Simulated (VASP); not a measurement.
Output of a VASP run:

**OUTCAR**
```
 ion  position               nearest neighbor table
   1  0.500  0.500  0.500-   2 2.53   2 2.53   2 2.53   2 2.53   2 2.53   2 2.53   2 2.53   2 2.53
  LATTYP: Found a simple cubic cell.
 ALAT       =     2.9161200000
 Subroutine PRICEL returns:
 Original cell was already a primitive cell.
 Subroutine GETGRP returns: Found 48 space group operations
The static configuration has the point symmetry O_h .
The dynamic configuration has the point symmetry O_h .
 Subroutine INISYM returns: Found 48 space group operations
 Subroutine IBZKPT returns following result:
 Found     56 irreducible k-points:

 Following reciprocal coordinates:
            Coordinates               Weight
  0.000000  0.000000  0.000000      1.000000
  0.090909  0.000000  0.000000      6.000000
  0.181818  0.000000  0.000000      6.000000
  0.272727  0.000000  0.000000      6.000000
  0.363636  0.000000  0.000000      6.000000
  0.454545  0.000000  0.000000      6.000000
  0.090909  0.090909  0.000000     12.000000
  0.181818  0.090909  0.000000     24.000000
  0.272727  0.090909  0.000000     24.000000
  0.363636  0.090909  0.000000     24.000000
  0.454545  0.090909  0.000000     24.000000
  0.181818  0.181818  0.000000     12.000000
  0.272727  0.181818  0.000000     24.000000
  0.363636  0.181818  0.000000     24.000000
  0.454545  0.181818  0.000000     24.000000
  0.272727  0.272727  0.000000     12.000000
  0.363636  0.272727  0.000000     24.000000
  0.454545  0.272727  0.000000     24.000000
  0.363636  0.363636  0.000000     12.000000
  0.454545  0.363636  0.000000     24.000000
  0.454545  0.454545  0.000000     12.000000
  0.090909  0.090909  0.090909      8.000000
  0.181818  0.090909  0.090909     24.000000
  0.272727  0.090909  0.090909     24.000000
  0.363636  0.090909  0.090909     24.000000
  0.454545  0.090909  0.090909     24.000000
  0.181818  0.181818  0.090909     24.000000
  0.272727  0.181818  0.090909     48.000000
  0.363636  0.181818  0.090909     48.000000
  0.454545  0.181818  0.090909     48.000000
  0.272727  0.272727  0.090909     24.000000
  0.363636  0.272727  0.090909     48.000000
  0.454545  0.272727  0.090909     48.000000
  0.363636  0.363636  0.090909     24.000000
  0.454545  0.363636  0.090909     48.000000
  0.454545  0.454545  0.090909     24.000000
  0.181818  0.181818  0.181818      8.000000
  0.272727  0.181818  0.181818     24.000000
  0.363636  0.181818  0.181818     24.000000
  0.454545  0.181818  0.181818     24.000000
   k-points           NKPTS =     56   k-points in BZ     NKDIM =     56   number of bands    NBANDS=     13
   number of dos      NEDOS =    301   number of ions     NIONS =      2
   total plane-waves  NPLWV =   8000
   dimension x,y,z NGX =    20 NGY =   20 NGZ =   20
   dimension x,y,z NGXF=    40 NGYF=   40 NGZF=   40
   ions per type =               1   1
   PREC   = accura    normal or accurate (medium, high low for compatibility)
   ISTART =      0    job   : 0-new  1-cont  2-samecut
   ICHARG =      2    charge: 1-file 2-atom 10-const
   ISPIN  =      1    spin polarized calculation?
   LNONCOLLINEAR =      F non collinear calculations
   LSORBIT =      F    spin-orbit coupling
   INIWAV =      1    electr: 0-lowe 1-rand  2-diag
   ENCUT  =  400.0 eV  29.40 Ry    5.42 a.u.   4.76  4.76  4.76*2*pi/ulx,y,z
   NELM   =    100;   NELMIN=  2; NELMDL= -5     # of ELM steps
   EDIFF  = 0.1E-05   stopping-criterion for ELM
   LREAL  =      F    real-space projection
   NLSPLINE    = F    spline interpolate recip. space projectors
   LMAXMIX     =    4 max onsite mixed and CHGCAR
   VOSKOWN=      0    Vosko Wilk Nusair interpolation
   EDIFFG = -.1E-01   stopping-criterion for IOM
   NSW    =     60    number of steps for IOM
   NBLOCK =      1;   KBLOCK =     60    inner block; outer block
   IBRION =      2    ionic relax: 0-MD 1-quasi-New 2-CG
   NFREE  =      1    steps in history (QN), initial steepest desc. (CG)
...
```

**OSZICAR**
```
       N       E                     dE             d eps       ncg     rms          rms(c)
DAV:   1     0.793180557630E+02    0.79318E+02   -0.93326E+03  1504   0.115E+03
DAV:   2    -0.387710840197E+02   -0.11809E+03   -0.11430E+03  1616   0.324E+02
DAV:   3    -0.409870171821E+02   -0.22159E+01   -0.21892E+01  1869   0.446E+01
DAV:   4    -0.410073806289E+02   -0.20363E-01   -0.20353E-01  1718   0.428E+00
DAV:   5    -0.410079293955E+02   -0.54877E-03   -0.54874E-03  2099   0.486E-01    0.201E+01
DAV:   6    -0.354638974332E+02    0.55440E+01   -0.72913E+00  1466   0.348E+01    0.407E+00
DAV:   7    -0.354594369718E+02    0.44605E-02   -0.95636E-01  1456   0.117E+01    0.394E+00
DAV:   8    -0.354739836247E+02   -0.14547E-01   -0.36604E-02  1536   0.252E+00    0.128E+00
DAV:   9    -0.354822023475E+02   -0.82187E-02   -0.40951E-02  1626   0.226E+00    0.479E-01
DAV:  10    -0.354819140859E+02    0.28826E-03   -0.30842E-03  1701   0.659E-01    0.202E-01
DAV:  11    -0.354818349414E+02    0.79144E-04   -0.57731E-04  1756   0.288E-01    0.287E-02
DAV:  12    -0.354818877260E+02   -0.52785E-04   -0.18950E-04  1526   0.189E-01    0.303E-02
DAV:  13    -0.354820043164E+02   -0.11659E-03   -0.59635E-05  1571   0.104E-01    0.126E-02
DAV:  14    -0.354820036815E+02    0.63494E-06   -0.47089E-06  1836   0.256E-02
   1 F= -.35482004E+02 E0= -.35482069E+02  d E =-.354820E+02
       N       E                     dE             d eps       ncg     rms          rms(c)
DAV:   1    -0.354879630845E+02   -0.59588E-02   -0.99682E-02  1501   0.438E+00    0.744E-01
DAV:   2    -0.354822199061E+02    0.57432E-02   -0.30891E-02  1506   0.212E+00    0.197E-01
DAV:   3    -0.354818916053E+02    0.32830E-03   -0.11177E-03  1524   0.404E-01    0.590E-02
DAV:   4    -0.354818662456E+02    0.25360E-04   -0.32902E-04  1546   0.126E-01    0.194E-02
DAV:   5    -0.354818843277E+02   -0.18082E-04   -0.46225E-05  1551   0.816E-02    0.170E-02
DAV:   6    -0.354818496018E+02    0.34726E-04   -0.30617E-05  1591   0.639E-02    0.837E-03
DAV:   7    -0.354818884553E+02   -0.38853E-04   -0.18124E-05  1521   0.490E-02    0.501E-03
DAV:   8    -0.354818887028E+02   -0.24756E-06   -0.73042E-07   928   0.975E-03
   2 F= -.35481889E+02 E0= -.35481922E+02  d E =0.114979E-03
       N       E                     dE             d eps       ncg     rms          rms(c)
DAV:   1    -0.354844026540E+02   -0.25142E-02   -0.38654E-02  1531   0.273E+00    0.452E-01
DAV:   2    -0.354821742300E+02    0.22284E-02   -0.11666E-02  1511   0.130E+00    0.114E-01
DAV:   3    -0.354820710180E+02    0.10321E-03   -0.37346E-04  1536   0.232E-01    0.359E-02
DAV:   4    -0.354820540810E+02    0.16937E-04   -0.12767E-04  1541   0.789E-02    0.118E-02
DAV:   5    -0.354820636029E+02   -0.95218E-05   -0.18223E-05  1571   0.508E-02    0.104E-02
DAV:   6    -0.354820513417E+02    0.12261E-04   -0.97366E-06  1561   0.357E-02    0.511E-03
DAV:   7    -0.354820638237E+02   -0.12482E-04   -0.58927E-06  1516   0.277E-02    0.297E-03
DAV:   8    -0.354820640485E+02   -0.22485E-06   -0.27191E-07   838   0.596E-03
   3 F= -.35482064E+02 E0= -.35482117E+02  d E =-.603670E-04
```

**OUTCAR**
```
------------------------ aborting loop because EDIFF is reached ----------------------------------------
  FORCE on cell =-STRESS in cart. coord.  units (eV):
  Direction    XX          YY          ZZ          XY          YZ          ZX
  --------------------------------------------------------------------------------------
  Total        0.0031947      0.0031947      0.0031947      0.0000000      0.0000000      0.0000000
  in kB        0.2067513      0.2067513      0.2067513      0.0000000      0.0000000      0.0000000
  external PRESSURE =       0.2067513 kB  Pullay stress =       0.0000000 kB
  volume of cell :       24.76
      direct lattice vectors                 reciprocal lattice vectors
     2.914506618  0.000000000  0.000000000     0.343111247 -0.000000000  0.000000000
     0.000000000  2.914506618  0.000000000    -0.000000000  0.343111247  0.000000000
    -0.000000000 -0.000000000  2.914506618    -0.000000000 -0.000000000  0.343111247
 POSITION                                       TOTAL-FORCE (eV/Angst)
 -----------------------------------------------------------------------------------
      1.45725      1.45725      1.45725         0.000000      0.000000      0.000000
      0.00000      0.00000      0.00000        -0.000000     -0.000000     -0.000000
 -----------------------------------------------------------------------------------
    total drift:                                0.000000      0.000000      0.000000
  FREE ENERGIE OF THE ION-ELECTRON SYSTEM (eV)
  ---------------------------------------------------
  free  energy   TOTEN  =       -35.4820640485 eV

  energy  without entropy=      -35.4822229405  energy(sigma->0) =      -35.48211701

 reached required accuracy - stopping structural energy minimisation
```
(Selected blocks of OUTCAR.)

### POSCAR
```
SiRu
1
    2.9161200000     0.0000000000     0.0000000000
    0.0000000000     2.9161200000     0.0000000000
    0.0000000000     0.0000000000     2.9161200000
Si Ru
1 1
Direct
  0.5000000000   0.5000000000   0.5000000000
  0.0000000000   0.0000000000   0.0000000000
```

**Question.** Write an INCAR and KPOINTS that could have produced this output.

**Answer.** This is not unique; one that fits is the input of the run itself, r2SCAN meta-GGA, plane waves, VASP's PBE PAW potentials (set 64).

**INCAR**
```
! general
SYSTEM =SiRu
PREC   =Accurate
ENCUT  =400
LREAL  =.FALSE.
LASPH  =.TRUE.

! electronic loop
EDIFF  =1E-6
NELM   =100
ALGO   =Normal
LMAXMIX=4
LMIXTAU=.TRUE.

! smearing
ISMEAR =1
SIGMA  =0.1

! functional
METAGGA=R2SCAN

! ions
IBRION =2
NSW    =60
ISIF   =3
EDIFFG =-0.01

! output
LWAVE  =.FALSE.
LCHARG =.FALSE.
```

File KPOINTS:
```
Automatic
0
gamma
 11 11 11
```

POTCAR, in this order: Si Ru_pv (PBE.64 set). Program: vasp_std.

The structure comes from a computed database's SiRu entry (Pm-3m); how it stands against other phases isn't given here. This run relaxes it. Symmetry was kept, so distortions that lower it aren't found.
